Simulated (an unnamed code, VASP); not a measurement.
# PtSe2 in two plane-wave programs, part 2 of 2

Aim: how closely do two programs agree when they are given the same cell, functional and k mesh? Of the first pair: The cell is taken from a series of runs on this material, whose earlier steps may have relaxed, scaled, displaced or heated it; both programs get it as it stands.

VASP 6.6.1 and the unnamed code.

So far. Step 3 (VASP: single point, PBE, pair 1): The run ends at a pressure of -2.97 GPa, with forces up to 1.6 eV/Å.

## Step 6: VASP: single point, PBE, start cell, pair 2

Level of this step: PBE; plane waves and PAW (Pt, Se) (VASP).

The same cell, functional, mesh and smearing now go to VASP, with its own data sets.

File INCAR:

```
SYSTEM = PtSe2
PREC = Accurate
ENCUT = 400
EDIFF = 1E-06
NELM = 120
ISMEAR = 1
SIGMA = 0.2
LREAL = .FALSE.
ALGO = Normal
GGA = PE
NBANDS = 17
LASPH = .TRUE.
LORBIT = 11
LWAVE = .FALSE.
LCHARG = .FALSE.
ISIF = 2
LDIPOL = .TRUE.
IDIPOL = 3
DIPOL = 0.5 0.5 0.328
LVHAR = .TRUE.
GGA_COMPAT = .FALSE.
NELMDL = -8
KPAR = 2
```

File POSCAR:

```
PtSe2
1.0
    3.5265827077      0.0000000000      0.0000000000
   -1.7632913538      3.0541102134      0.0000000000
    0.0000000000      0.0000000000     30.4600000000
Pt Se
1 2
Direct
    0.3333332555      0.6666665109      0.3282994091
    0.6666665888      0.3333331776      0.3780927118
    0.6666665888      0.3333331776      0.2785061064
```

File KPOINTS:

```
Automatic mesh
0
Gamma
15 15 1
0 0 0
```

The projector-augmented-wave data sets are Pt and Se (PBE family, release 64).

On the command line:

```sh
$ mpirun -np 2 vasp_std
```

Numbers of over 12 decimals in the logs are rounded to 6 here.

What it wrote:

```text
[... set-up lines as in an earlier step ...]
 entering main loop
       N       E                     dE             d eps       ncg     rms          rms(c)
DAV:   1     0.160681818354E+03    0.16068E+03   -0.61811E+03   918   0.747E+02
DAV:   2     0.351386224530E+01   -0.15717E+03   -0.14939E+03  1550   0.150E+02
DAV:   3    -0.131728117422E+02   -0.16687E+02   -0.16441E+02  1119   0.629E+01
DAV:   4    -0.134775153334E+02   -0.30470E+00   -0.29993E+00  1260   0.959E+00
[...]
DAV:  21    -0.128890319012E+02   -0.35374E-05   -0.22578E-07   919   0.155E-03    0.868E-04
DAV:  22    -0.128890345250E+02   -0.26238E-05   -0.11839E-07   903   0.161E-03    0.298E-04
DAV:  23    -0.128890351507E+02   -0.62570E-06   -0.13803E-08   991   0.429E-04
   1 F= -.12889035E+02 E0= -.12891937E+02  d E =0.870589E-02
```

From OUTCAR (step 6):

```text
  Total        1.8154042      1.8154042      0.7361548      0.0000000      0.0000000      0.0000000
  in kB        8.8657452      8.8657452      3.5951006      0.0000000      0.0000000      0.0000000
  external PRESSURE =       7.1088636 kB  Pullay stress =       0.0000000 kB

 POSITION                                       TOTAL-FORCE (eV/Angst)
 -----------------------------------------------------------------------------------
      0.00000      2.03607     10.00000         0.000000      0.000000      0.000000
      1.76329      1.01804     11.51670        -0.000000      0.000000      0.252171
      1.76329      1.01804      8.48330         0.000000      0.000000     -0.252171
 -----------------------------------------------------------------------------------
    total drift:                                0.000000      0.000455     -0.000007

  FREE ENERGIE OF THE ION-ELECTRON SYSTEM (eV)
  ---------------------------------------------------
  free  energy   TOTEN  =       -12.8890351507 eV

  energy  without entropy=      -12.8977410376  energy(sigma->0) =      -12.89193711

[... 3 further parts left out ...]
[key lines of the parts left out:]
E-fermi :  -2.6527
```

The run ends at a pressure of 0.71 GPa, with forces up to 0.25 eV/Å.

## Step 7: Differences

What differs besides the data sets and the points named for the pairs above, as far as they apply: the data sets hold 50 valence electrons in the unnamed code (on its PAW soft_1 files) and 22 in VASP. Total energies have different zeros and are not compared.

Forces (eV/Å; atoms numbered as in POSCAR):

| atom | unnamed code x, y, z | VASP x, y, z |
| --- | --- | --- |
| Pt1 | 0.000, 0.000, 0.000 | 0.000, 0.000, 0.000 |
| Se2 | 0.000, 0.000, 0.249 | 0.000, 0.000, 0.252 |
| Se3 | 0.000, 0.000, -0.249 | 0.000, 0.000, -0.252 |

The forces differ by 1.7 meV/Å r.m.s., which is 1.4 % of the r.m.s. force of 0.119 eV/Å (both taken over all components). Where the cell holds vacuum, a pressure given here is an average over it and none of the material.

## Step 8: unnamed code: relaxation, PBE

The two programs are compared at the cell with which this relaxation starts, whose forces are those of its first step.

The structure compared here is the start of the unnamed-code relaxation; VASP solves that cell, so the two are compared at the walk's first step.

File input.yaml:

```yaml
crystal:
  lattice:
    - [3.5629392304, 0.0, 0.0]
    - [-1.7814696152, 3.0855958857, 0.0]
    - [0.0, 0.0, 30.46]
  atoms:
    - { symbol: Pt, position: [0.3333333333, 0.6666666667, 0.3282994091] }
    - { symbol: Se, position: [0.6666666667, 0.3333333333, 0.3773810872] }
    - { symbol: Se, position: [0.6666666667, 0.3333333333, 0.279217731] }
  periodic: [true, true, false]
kpoints:
  mp_grid: { grid: [15, 15, 1] }
hamiltonian:
  xc: pbe
  pseudopotentials: { kind: paw, paw: { folder: soft_1 } }
scf:
  occupations: { method: methfessel_paxton, width: 0.2 }
output:
  forces: true
  stress: true
  eigenvalues: true
relax:
  adjacent_minimum: "off"
  f_tol: 0.001
  max_steps: 60
```

On the command line:

```sh
$ dft run input.yaml --threads 4 --pin off --max-ram 16384MiB --backend cpu --events-out ev --progress --plain --runs-dir out
```

What it wrote:

```text
[...]
Crystal: 3 atoms, lattice volume = 334.871 Å³
Basis set: ecut = 420 eV, 6455 PW (Γ), exchange–correlation on 48×48×432 points (8 copies of the dense FFT grid, shifted against one another)
Bands: 30, of which v1, the nominal top of the filled ones, is band 25 counted from 1 (24 counted from 0)
Symmetry: 12 space group operations
[...]
--- Relaxed structure (5 steps of the walk, 5 accepted, 0 SCFs on fresh bases) ---
  F+E_penalty+E_count = -23462.69026894 eV   max|allowed force component| = 8.377e-6 eV/Å
  cell:  # Å, volume = 334.8709 Å³
    - [3.562939, 0.0, 0.0]
    - [-1.781470, 3.085596, 0.0]
    - [0.0, 0.0, 30.46]
  atoms:
    - { symbol: Pt, position: [0.333333, 0.666667, 0.3282994091] }
    - { symbol: Se, position: [0.666667, 0.333333, 0.378093] }
    - { symbol: Se, position: [0.666667, 0.333333, 0.278506] }
[key lines of the parts left out:]
SCF converged after 4 iterations
Free energy (F): -23462.690269 eV
Fermi energy:    -4.736702 eV
P = ½ c Tr σ = 1.2265 N/m
```

It took 31 s on 4 threads of Arm Neoverse V1, shared host; peak memory 0.74 GiB.

## Step 9: VASP: single point, PBE, start cell, pair 3

The same cell, functional, mesh and smearing now go to VASP, with its own data sets.

INCAR is that of step 6.

File POSCAR:

```
PtSe2
1.0
    3.5629392304      0.0000000000      0.0000000000
   -1.7814696152      3.0855958857      0.0000000000
    0.0000000000      0.0000000000     30.4600000000
Pt Se
1 2
Direct
    0.3333333457      0.6666666914      0.3282994091
    0.6666666790      0.3333333581      0.3773810900
    0.6666666790      0.3333333581      0.2792177282
```

KPOINTS is that of step 6.

On the command line:

```sh
$ mpirun -np 2 vasp_std
```

What it wrote:

```text
[... set-up lines as in an earlier step ...]
 entering main loop
       N       E                     dE             d eps       ncg     rms          rms(c)
DAV:   1     0.161953941554E+03    0.16195E+03   -0.60630E+03   918   0.741E+02
DAV:   2     0.351720029733E+01   -0.15844E+03   -0.15010E+03  1552   0.150E+02
DAV:   3    -0.132467324161E+02   -0.16764E+02   -0.16585E+02  1159   0.635E+01
DAV:   4    -0.134938302798E+02   -0.24710E+00   -0.24449E+00  1229   0.913E+00
[...]
DAV:  21    -0.129111670651E+02   -0.29828E-05   -0.19916E-07   930   0.153E-03    0.940E-04
DAV:  22    -0.129111692852E+02   -0.22200E-05   -0.84193E-08   911   0.149E-03    0.197E-04
DAV:  23    -0.129111702351E+02   -0.94997E-06   -0.27554E-08   929   0.392E-04
   1 F= -.12911170E+02 E0= -.12913101E+02  d E =0.579295E-02
```

Parts of OUTCAR (step 9):

```text
  Total        1.3498801      1.3498801      0.7145119      0.0000000      0.0000000      0.0000000
  in kB        6.4584516      6.4584516      3.4185558      0.0000000      0.0000000      0.0000000
  external PRESSURE =       5.4451530 kB  Pullay stress =       0.0000000 kB

 POSITION                                       TOTAL-FORCE (eV/Angst)
 -----------------------------------------------------------------------------------
     -0.00000      2.05706     10.00000        -0.000000     -0.000000      0.000000
      1.78147      1.02853     11.49503         0.000000      0.000000      0.248402
      1.78147      1.02853      8.50497        -0.000000      0.000000     -0.248402
 -----------------------------------------------------------------------------------
    total drift:                                0.000000     -0.000069     -0.000001

  FREE ENERGIE OF THE ION-ELECTRON SYSTEM (eV)
  ---------------------------------------------------
  free  energy   TOTEN  =       -12.9111702351 eV

  energy  without entropy=      -12.9169631843  energy(sigma->0) =      -12.91310122

[... 1 part as in an earlier step ...]

[... 2 further parts left out ...]
[key lines of the parts left out:]
E-fermi :  -2.6904
```

The run ends at a pressure of 0.54 GPa, with forces up to 0.25 eV/Å.

## Step 10: Side by side

What differs besides the data sets and the points named for the pairs above, as far as they apply: the data sets hold 50 valence electrons in the unnamed code (on its PAW soft_1 files) and 22 in VASP. Total energies have different zeros and are not compared.

Forces (eV/Å; atoms numbered as in POSCAR):

| atom | unnamed code x, y, z | VASP x, y, z |
| --- | --- | --- |
| Pt1 | 0.000, 0.000, 0.000 | 0.000, 0.000, 0.000 |
| Se2 | 0.000, 0.000, 0.245 | 0.000, 0.000, 0.248 |
| Se3 | 0.000, 0.000, -0.245 | 0.000, 0.000, -0.248 |

The forces differ by 1.6 meV/Å r.m.s., which is 1.4 % of the r.m.s. force of 0.117 eV/Å (both taken over all components). Where the cell holds vacuum, a pressure given here is an average over it and none of the material.

## Step 11: Summary of results

| Item | Value |
| --- | --- |
| r.m.s. force difference (single point, PBE, pair 1) | 0.28 % of the r.m.s. force |
| r.m.s. force difference (single point, PBE, start cell, pair 2) | 1.7 meV/Å |
| r.m.s. force difference (single point, PBE, start cell, pair 3) | 1.6 meV/Å |

**Reading.** The r.m.s. force difference is 1.7 meV/Å (single point, PBE, start cell, pair 2), within the 12 meV/Å picked in this series as the mark of a large difference. The data sets hold unlike numbers of valence electrons (50 in the unnamed code and 22 in VASP), so part of the differences may come from the potentials. 12 further pairs of this series are not shown here. Such differences can come from data sets, numerical settings and the points named under the comparisons, not from the functional's error against experiment.

[Lines on the potential files, build, host, timing and source positions are cut from VASP's logs without a mark.]

[Logs are printed without paths, hosts, clocks, repeated set-up lines and the standing remarks that a program may print on its own settings, such as how far it seeks lower states.]

[Hosts, paths, dates, database ids (printed as entryN), source tags and the programs' standing remarks are cut or masked in the printed files.]

[VASP runs that did not converge can be left out without a line of their own.]
